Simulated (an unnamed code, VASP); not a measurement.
# Cross-check of InGeHPb between VASP and the unnamed code, part 2 of 2

Aim: how closely do two programs agree when they are given the same cell, functional and k mesh? The cell is generated by rule, not measured, and may not be a known phase. The cell is taken from a series of runs on this material, whose earlier steps may have relaxed, scaled, displaced or heated it; both programs get it as it stands.

VASP 6.6.1 and the unnamed code.

So far: Set-up; VASP: zone-centre phonons, PBE.

**2. VASP: zone-centre phonons, PBE (continued)**

Level of this step: PBE; plane waves and PAW (Pb_d, In_d, Ge_d, H); invented cell (VASP).

Numbers of over 12 decimals in the logs are rounded to 6 here.

OUTCAR, selected parts (step 2):

```text
ion  position               nearest neighbor table
   1  0.333  0.667  0.955-   3 3.06   3 3.06   3 3.06   2 3.67   2 3.67   2 3.67   2 3.78   2 3.78
                             2 3.78
   2  0.000  0.000  0.442-   4 1.90   3 2.75   3 2.75   3 2.75   1 3.67   1 3.67   1 3.67   1 3.78
                             1 3.78   1 3.78
   3  0.667  0.333  0.639-   2 2.75   2 2.75   2 2.75   1 3.06   1 3.06   1 3.06
   4  0.000  0.000  0.093-   2 1.90

  LATTYP: Found a hexagonal cell.
 ALAT       =     4.3800982655
 C/A-ratio  =     1.2473826067

 Subroutine GETGRP returns: Found  6 space group operations
 (whereof  6 operations were pure point group operations)

The static configuration has the point symmetry C_3v.

 Found    131 irreducible k-points:

   k-points           NKPTS =    131   k-points in BZ     NKDIM =    131   number of bands    NBANDS=     27

   dimension x,y,z NGX =    32 NGY =   32 NGZ =   40
   dimension x,y,z NGXF=    64 NGYF=   64 NGZF=   80

   ENCUT  =  500.0 eV  36.75 Ry    6.06 a.u.   7.99  7.99  9.96*2*pi/ulx,y,z

   NELECT =      42.0000    total number of electrons

 k-points in reciprocal lattice and weights: Automatic mesh
   0.00000000  0.00000000  0.00000000       0.001
   0.08333333 -0.00000000  0.00000000       0.005
   0.16666667  0.00000000  0.00000000       0.005
   0.25000000  0.00000000  0.00000000       0.005
   0.33333333 -0.00000000  0.00000000       0.005
   0.41666667 -0.00000000  0.00000000       0.005
   0.50000000  0.00000000  0.00000000       0.003
   0.08333333  0.08333333  0.00000000       0.005
   0.16666667  0.08333333  0.00000000       0.010
[...]
0.33333333  0.33333333  0.50000000       0.002

 average (electrostatic) potential at core
       1 -92.3528       2 -95.8651       3 -73.3949       4 -31.2859

  Total       -0.0545820     -0.0545820     -0.0676669      0.0000000      0.0000000     -0.0000000
  in kB       -0.9633370     -0.9633370     -1.1942774      0.0000000      0.0000000     -0.0000000
  external PRESSURE =      -1.0403171 kB  Pullay stress =       0.0000000 kB

  energy-cutoff  :      500.00
  volume of cell :       90.78
      direct lattice vectors                 reciprocal lattice vectors
     4.380098266  0.000000000  0.000000000     0.228305380  0.131812173  0.000000000
    -2.190049133  3.793276369  0.000000000     0.000000000  0.263624345  0.000000000
     0.000000000  0.000000000  5.463658392     0.000000000  0.000000000  0.183027548

 POSITION                                       TOTAL-FORCE (eV/Angst)
 -----------------------------------------------------------------------------------
     -0.00000      2.52885      5.22046        -0.000000      0.000000     -0.000755
      0.00000      0.00000      2.41422        -0.000000      0.000000     -0.007736
      2.19005      1.26443      3.48879         0.000000     -0.000000     -0.001256
      0.00000      0.00000      0.50974         0.000000      0.000000      0.009746
 -----------------------------------------------------------------------------------
    total drift:                                0.000000     -0.000001      0.000690

 Eigenvectors and eigenvalues of the dynamical matrix
 ----------------------------------------------------

   1 f  =   32.156028 THz   202.042283 2PiTHz 1072.609640 cm-1   132.986586 meV
             X         Y         Z           dx          dy          dz
     -0.000000  2.528851  5.220458    -0.000000   -0.000000    0.008475
      0.000000  0.000000  2.414218    -0.000000   -0.000000   -0.085602
      2.190049  1.264425  3.488790     0.000000    0.000000   -0.023530
      0.000000  0.000000  0.509744    -0.000000   -0.000000    0.996015

   2 f  =    7.180145 THz    45.114183 2PiTHz  239.503865 cm-1    29.694681 meV
             X         Y         Z           dx          dy          dz
     -0.000000  2.528851  5.220458    -0.098681    0.108698    0.000000
      0.000000  0.000000  2.414218    -0.146436    0.161301   -0.000000
      2.190049  1.264425  3.488790     0.413420   -0.455388    0.000000
      0.000000  0.000000  0.509744    -0.499710    0.550437    0.000000

   3 f  =    7.180145 THz    45.114183 2PiTHz  239.503865 cm-1    29.694681 meV
             X         Y         Z           dx          dy          dz
     -0.000000  2.528851  5.220458    -0.108698   -0.098681   -0.000000
      0.000000  0.000000  2.414218    -0.161301   -0.146436    0.000000
      2.190049  1.264425  3.488790     0.455388    0.413420    0.000000
      0.000000  0.000000  0.509744    -0.550437   -0.499710   -0.000000

   4 f  =    3.552851 THz    22.323218 2PiTHz  118.510338 cm-1    14.693403 meV
             X         Y         Z           dx          dy          dz
     -0.000000  2.528851  5.220458     0.000000   -0.000000   -0.004114
      0.000000  0.000000  2.414218    -0.000000    0.000000   -0.617150
      2.190049  1.264425  3.488790     0.000000   -0.000000    0.786081
      0.000000  0.000000  0.509744     0.000000   -0.000000   -0.034435

   5 f  =    2.870568 THz    18.036314 2PiTHz   95.751858 cm-1    11.871712 meV
             X         Y         Z           dx          dy          dz
     -0.000000  2.528851  5.220458     0.311410   -0.343007   -0.000000
      0.000000  0.000000  2.414218    -0.546634    0.602099    0.000000
      2.190049  1.264425  3.488790     0.124268   -0.136877   -0.000000
      0.000000  0.000000  0.509744     0.201500   -0.221945    0.000000

   6 f  =    2.870568 THz    18.036314 2PiTHz   95.751858 cm-1    11.871712 meV
             X         Y         Z           dx          dy          dz
     -0.000000  2.528851  5.220458     0.343007    0.311410   -0.000000
      0.000000  0.000000  2.414218    -0.602099   -0.546634    0.000000
      2.190049  1.264425  3.488790     0.136877    0.124268    0.000000
      0.000000  0.000000  0.509744     0.221945    0.201500    0.000000

   7 f  =    2.151179 THz    13.516257 2PiTHz   71.755614 cm-1     8.896558 meV
             X         Y         Z           dx          dy          dz
     -0.000000  2.528851  5.220458    -0.000000   -0.000000   -0.691036
      0.000000  0.000000  2.414218     0.000000    0.000000    0.566601
      2.190049  1.264425  3.488790     0.000000    0.000000    0.444071
      0.000000  0.000000  0.509744    -0.000000   -0.000000    0.065066

   8 f/i=    0.003270 THz     0.020547 2PiTHz    0.109078 cm-1     0.013524 meV
             X         Y         Z           dx          dy          dz
     -0.000000  2.528851  5.220458     0.000000   -0.000000   -0.722759
      0.000000  0.000000  2.414218     0.000000   -0.000000   -0.539223
      2.190049  1.264425  3.488790     0.000000   -0.000000   -0.429330
      0.000000  0.000000  0.509744     0.000000   -0.000000   -0.050336

   9 f/i=    0.019234 THz     0.120849 2PiTHz    0.641565 cm-1     0.079544 meV
             X         Y         Z           dx          dy          dz
     -0.000000  2.528851  5.220458    -0.571718   -0.455902   -0.000000
      0.000000  0.000000  2.414218    -0.415733   -0.331516   -0.000000
      2.190049  1.264425  3.488790    -0.331690   -0.264498   -0.000000
      0.000000  0.000000  0.509744    -0.039687   -0.031647   -0.000000

  10 f/i=    0.019234 THz     0.120849 2PiTHz    0.641565 cm-1     0.079544 meV
             X         Y         Z           dx          dy          dz
     -0.000000  2.528851  5.220458     0.455902   -0.571718    0.000000
      0.000000  0.000000  2.414218     0.331516   -0.415733    0.000000
      2.190049  1.264425  3.488790     0.264498   -0.331690    0.000000
      0.000000  0.000000  0.509744     0.031647   -0.039687    0.000000

  11 f/i=    3.563765 THz    22.391796 2PiTHz  118.874403 cm-1    14.738541 meV
             X         Y         Z           dx          dy          dz
     -0.000000  2.528851  5.220458    -0.354399   -0.321729    0.000000
      0.000000  0.000000  2.414218     0.068145    0.061863    0.000000
      2.190049  1.264425  3.488790     0.472675    0.429101   -0.000000
      0.000000  0.000000  0.509744     0.441070    0.400410   -0.000000

  12 f/i=    3.563765 THz    22.391796 2PiTHz  118.874403 cm-1    14.738541 meV
             X         Y         Z           dx          dy          dz
     -0.000000  2.528851  5.220458    -0.321729    0.354399   -0.000000
      0.000000  0.000000  2.414218     0.061863   -0.068145    0.000000
      2.190049  1.264425  3.488790     0.429101   -0.472675   -0.000000
      0.000000  0.000000  0.509744     0.400410   -0.441070    0.000000

 ELASTIC MODULI CONTR FROM IONIC RELAXATION (kBar)
 Direction    XX          YY          ZZ          XY          YZ          ZX
 --------------------------------------------------------------------------------
 XX        -156.2220    -43.6235    -86.0267      0.0000    -66.4461      0.0000
 YY         -43.6235   -156.2220    -86.0267      0.0000     66.4461     -0.0000
 ZZ         -86.0267    -86.0267   -323.7102      0.0000      0.0000      0.0000
 XY           0.0000      0.0000      0.0000    -56.2992     -0.0000    -69.5134
 YZ         -66.4461     66.4461      0.0000     -0.0000    -90.8083      0.0000
 ZX           0.0000     -0.0000      0.0000    -69.5134      0.0000    -94.1091
 --------------------------------------------------------------------------------
```

**3. The unnamed code: zone-centre phonons, PBE**

The unnamed code runs on its NC files.

The same cell, functional, mesh and smearing now go to the unnamed code, which takes its cutoff from its data sets.

Input file input.yaml:

```yaml
crystal:
  lattice:
    - [4.3800982655, 0.0, 0.0]
    - [-2.1900491328, 3.793276369, 0.0]
    - [0.0, 0.0, 5.463658392]
  atoms:
    - { symbol: Pb, position: [0.3333333333, 0.6666666667, -0.0445123368] }
    - { symbol: In, position: [0.0, 0.0, 0.4418684429] }
    - { symbol: Ge, position: [0.6666666667, 0.3333333333, 0.6385446731] }
    - { symbol: H, position: [0.0, 0.0, 0.0932972209] }
kpoints:
  mp_grid: { grid: [12, 12, 8] }
hamiltonian:
  xc: pbe
  pseudopotentials: { kind: nc }
scf:
  occupations: { method: methfessel_paxton, width: 0.2 }
output:
  eigenvalues: true
phonons:
  method: dfpt
```

Command:

```bash
dft run input.yaml --threads 4 --pin off --max-ram 14336MiB --backend cpu --events-out ev --progress --plain --runs-dir out
```

The log of the run:

```text
Engine: dft, aarch64-unknown-linux-gnu
Pseudopotentials: kind: nc
Pseudopotential: Pb, nc, valence charge 14, recommended cutoff 850 eV (normal), Pb.nc.paw
Pseudopotential: In, nc, valence charge 13, recommended cutoff 952.398519 eV (normal), In.nc.paw
Pseudopotential: Ge, nc, valence charge 14, recommended cutoff 1061.244064 eV (normal), Ge.nc.paw
Pseudopotential: H, nc, valence charge 1, recommended cutoff 979.609905 eV (normal), H.nc.paw
Functional definition: PBE
  parameter kappa = 0.804
  parameter beta = 0.066725
  exchange = pbe_x(kappa = kappa, mu = beta*pi^2/3)
  correlation = pbe_c(beta = beta)
Crystal: 4 atoms, lattice volume = 90.778 Å³
Basis set: ecut = 1061.244064 eV, 7187 PW (Γ), exchange–correlation on 96×96×120 points (8 copies of the dense FFT grid, shifted against one another)
Bands: 26, of which v1, the nominal top of the filled ones, is band 21 counted from 1 (20 counted from 0)
Symmetry: 6 space group operations
k-points: 320 of 1152 (irreducible under 2 space group operations, time reversal used)
Non-local potential: Pb, projectors of the file, l = 0: 3, l = 1: 3, l = 2: 2, l = 3: 1
Non-local potential: In, projectors of the file, l = 0: 2, l = 1: 2, l = 2: 2, l = 3: 1
Non-local potential: Ge, projectors of the file, l = 0: 2, l = 1: 2, l = 2: 2
Non-local potential: H, projectors of the file, l = 0: 2, l = 1: 1
Initial density: superposition of atomic densities (chi_scale 0.1, normalization cell, long waves kept (reshape's long-wave potential 0.02 eV rms))
Initial wavefunctions: pseudopotential atomic-orbital guess
Functional: x = pbe(κ = 0.804, μ = 0.219515), c = pbe(β = 0.066725)
SCF iter   1: F=—  HF=-6509.191694 eV  |F-HF|=—  |Δ(HF+E_count)|=         —  Δρ=4.34e-2  dr2=4.61e0  ethr=3.10e-3  ⟨swp⟩=12.3  Hψ=61977  notcnv=0
preconditioner: auto → Kerker (q_TF=auto, 2.399 Å⁻¹)  [metal: Δε(μ)=0.032 eV  Ē_g=17.594 eV  σ=0.200 eV  W_gap=0.13  n_scr=22 (ndim 8)  ℏωp=25.3 eV  f_vac=0.000  D(μ)=0.15/eV (n_scr^D=0)]
SCF iter   2: F=—  HF=-6508.299251 eV  |F-HF|=—  |Δ(HF+E_count)|=   8.92e-1  S|Δr|=    0.00e0  Δρ=2.71e-2  dr2=2.17e0  ethr=3.10e-3  ⟨swp⟩=4.8  Hψ=18896  notcnv=0  defer=157
SCF iter   3: F=—  HF=-6507.712146 eV  |F-HF|=—  |Δ(HF+E_count)|=   5.87e-1  S|Δr|=    0.00e0  Δρ=1.00e-2  dr2=7.82e-2  ethr=3.10e-3  ⟨swp⟩=6.0  Hψ=22683  notcnv=0  defer=160
SCF iter   4: F=—  HF=-6507.697237 eV  |F-HF|=—  |Δ(HF+E_count)|=   1.49e-2  S|Δr|=    0.00e0  Δρ=4.40e-3  dr2=4.23e-2  ethr=1.86e-4  ⟨swp⟩=4.0  Hψ=25417  notcnv=0  defer=112
SCF iter   5: F=—  HF=-6507.688162 eV  |F-HF|=—  |Δ(HF+E_count)|=   9.08e-3  S|Δr|=    0.00e0  Δρ=1.90e-3  dr2=8.29e-3  ethr=1.01e-4  ⟨swp⟩=3.6  Hψ=15702  notcnv=0  defer=112
SCF iter   6: F=—  HF=-6507.686519 eV  |F-HF|=—  |Δ(HF+E_count)|=   1.64e-3  S|Δr|=    0.00e0  Δρ=3.75e-4  dr2=3.58e-4  ethr=1.97e-5  ⟨swp⟩=3.8  Hψ=19788  notcnv=0  defer=112
SCF iter   7: F=—  HF=-6507.686551 eV  |F-HF|=—  |Δ(HF+E_count)|=   3.20e-5  S|Δr|=    0.00e0  Δρ=1.91e-4  dr2=6.38e-5  ethr=8.52e-7  ⟨swp⟩=4.0  Hψ=22998  notcnv=0  defer=112
SCF iter   8: F=—  HF=-6507.686689 eV  |F-HF|=—  |Δ(HF+E_count)|=   1.38e-4  S|Δr|=    0.00e0  Δρ=6.29e-5  dr2=4.47e-6  ethr=1.52e-7  ⟨swp⟩=3.8  Hψ=22176  notcnv=0  defer=112
SCF iter   9: F=—  HF=-6507.686691 eV  |F-HF|=—  |Δ(HF+E_count)|=   1.36e-6  S|Δr|=    0.00e0  Δρ=2.32e-5  dr2=7.73e-7  ethr=1.06e-8  ⟨swp⟩=5.1  Hψ=27924  notcnv=0  defer=112
SCF iter  10: F=—  HF=-6507.686691 eV  |F-HF|=—  |Δ(HF+E_count)|=   2.03e-7  S|Δr|=    0.00e0  Δρ=8.52e-6  dr2=6.20e-8  ethr=1.84e-9  ⟨swp⟩=5.1  Hψ=25481  notcnv=0  defer=112
SCF iter  11: F=—  HF=-6507.686691 eV  |F-HF|=—  |Δ(HF+E_count)|=   2.03e-8  S|Δr|=    0.00e0  Δρ=3.17e-6  dr2=7.65e-9  ethr=1.48e-10  ⟨swp⟩=5.4  Hψ=27152  notcnv=0  defer=112
SCF iter  12: F=—  HF=-6507.686691 eV  |F-HF|=—  |Δ(HF+E_count)|=   3.01e-9  S|Δr|=    0.00e0  Δρ=1.01e-6  dr2=8.10e-10  ethr=1.82e-11  ⟨swp⟩=5.1  Hψ=25449  notcnv=0  defer=112
SCF iter  13: F=—  HF=-6507.686691 eV  |F-HF|=—  |Δ(HF+E_count)|=  6.70e-10  S|Δr|=    0.00e0  Δρ=2.57e-7  dr2=5.74e-11  ethr=1.93e-12  ⟨swp⟩=5.6  Hψ=26481  notcnv=0  defer=112
SCF iter  14: F=-6507.686691 eV  HF=-6507.686691 eV  |F-HF|=9.09e-13  |Δ(HF+E_count)|=  4.55e-11  S|Δr|=    0.00e0  Δρ=6.08e-8  dr2=3.79e-12  ethr=1.00e-12  ⟨swp⟩=29.6  Hψ=117823  notcnv=0
SCF 1 converged in 14 iterations: F = -6507.686691 eV  dr2 = 3.79e-12
DFPT response loops at Γ: preconditioner auto → Kerker (q_TF=auto, 2.399 Å⁻¹) (partly filled bands, converged f_vac=0.011); β = 1.00, the filter's whole step (`scf.mixing.beta` (0.50) is not read by the response loops under this deck's `scf.mixing.preconditioner`; to damp them name `kerker` or `kerker_dos`, under which they read `scf.mixing.beta`, and type it under 1.00, their step now; both keys bind the ground state too); Broyden in place of MSR1
SCF converged after 14 iterations
Stability not checked: this state was not tested for a lower state beside it, because cold or Methfessel-Paxton smearing, or corrected tetrahedra, fill the levels in a way that the test cannot read (fill_not_monotonic; see scf.lower_state_search)
Free energy (F): -6507.686691 eV
Harris-Foulkes:  -6507.686691 eV  (|F-HF|=9.09e-13)
Internal energy: -6507.685976 eV  (E = F + TS)
E sigma→0 (E₀):  -6507.686512 eV
Entropy (-TS):   -0.000715 eV (-0.179 meV/atom)
Fermi energy:    8.820840 eV
--- Per-component energies (eV) ---
  E_band       = -244.633795
  E_kinetic    = 3951.256975
  E_local      = -4774.459732  (includes V_loc(G=0)·N_el)
  E_nonlocal   = -1652.546019
  E_hartree    = 1636.653135
  E_xc         = -2040.221599
  E_vxc        = -1042.191283  (∫ρ·V_xc dr)
  E_ewald      = -3628.368737
  E_smearing   = -0.000715  (= −TS)
  E_closure    = 0.000000  (closes the sum)
  Σ components = -6507.686691   (vs F -6507.686691, Δ=0.00e0)
--- Band table (eV; the first three rows and the last of 320) ---
  k-point 0: bands = [... 17 lower, 3.9163, 8.5903, 8.9474, 8.9474, 9.7244, 10.2493, 10.2493, 13.0107, ... 1 higher]
  k-point 1: bands = [... 17 lower, 4.3564, 8.5744, 8.9451, 8.9451, 9.7688, 10.3323, 10.3323, 12.8250, ... 1 higher]
  k-point 2: bands = [... 17 lower, 5.1755, 8.5151, 8.9420, 8.9420, 9.8797, 10.5592, 10.5592, 12.4601, ... 1 higher]
  k-point 319: bands = [... 17 lower, 3.1025, 4.6142, 5.9460, 6.8913, 11.0625, 11.9145, 12.6379, 13.2234, ... 1 higher]
--- Phonons (Γ-DFPT): 8 representative perturbations + reference, on 320 of 1152 k-points (Σ response iterations 32) ---
  k mesh reduced under 2 symmetry operations, with k and −k counted as one. Each operation leaves every solved perturbation unchanged. A smaller set is not used because it would not reduce the number of displacements times k-points to solve
  ASR residual: 1.413e-4 → 0.000e0 eV/Å²; symmetrization residual: 5.398e-6 eV/Å²
  ASR residual per site (eV/Å²): 4.74e-6 7.03e-5 1.41e-4 3.17e-6
  Γ frequencies (cm⁻¹): -118.67 -118.67 0.00 0.00 0.00 71.75 94.43 94.43 118.85 238.34 238.34 1074.49
  non-analytic LO–TO correction: not included (Born effective charges unavailable; polar crystals: no LO–TO splitting at Γ)
```

Wall time 13 min (4 threads of Arm Neoverse V2, shared host); peak memory 8.2 GiB.

The column dr2 measures how far the density is from self-consistency, as an energy; F and HF (Harris–Foulkes) agree once it is small.

**4. Differences**

Known differences besides the potentials themselves: the cutoff is 1061.24 eV in the unnamed code and 500 eV in VASP. Total energies have different zeros and are not compared.

Compared:

```tsv
quantity	unnamed code	VASP	difference
optical mode 1 to 2 (imaginary, printed as negative) (cm⁻¹)	-118.7	-118.9	+0.2
optical mode 3 (cm⁻¹)	71.8	71.8	-0.01 %
optical mode 4 to 5 (cm⁻¹)	94.4	95.8	-1.38 %
optical mode 6 (cm⁻¹)	118.8	118.5	+0.29 %
optical mode 7 to 8 (cm⁻¹)	238.3	239.5	-0.49 %
optical mode 9 (cm⁻¹)	1074.5	1072.6	+0.18 %
```

Modes are paired by rising frequency, not by their patterns, so a pair may set unlike modes beside each other; they are those without the splitting of longitudinal modes.

**5. Outcome**

- r.m.s. difference of the optical zone-centre modes, each program's sorted by frequency (zone-centre phonons, PBE): 1.1 cm⁻¹
- difference in optical mode 4 to 5 (zone-centre phonons, PBE): -1.4 %

In words: The r.m.s. difference of the optical zone-centre modes, each program's sorted by frequency is 1.1 cm⁻¹ (zone-centre phonons, PBE). Among the rows given in per cent, the largest difference of the zone-centre phonons, PBE pair is in optical mode 4 to 5, -1.4 %. Such differences can come from data sets, numerical settings and the points named under the comparisons, not from the functional's error against experiment.

[Lines on the potential files, build, host, timing and source positions are cut from VASP's logs without a mark.]

[Logs are printed without paths, hosts, clocks, repeated set-up lines and the standing remarks that a program may print on its own settings, such as how far it seeks lower states.]

[Hosts, paths, dates, database ids (printed as entryN), source tags and the programs' standing remarks are cut or masked in the printed files.]

[VASP runs that did not converge can be left out without a line of their own.]
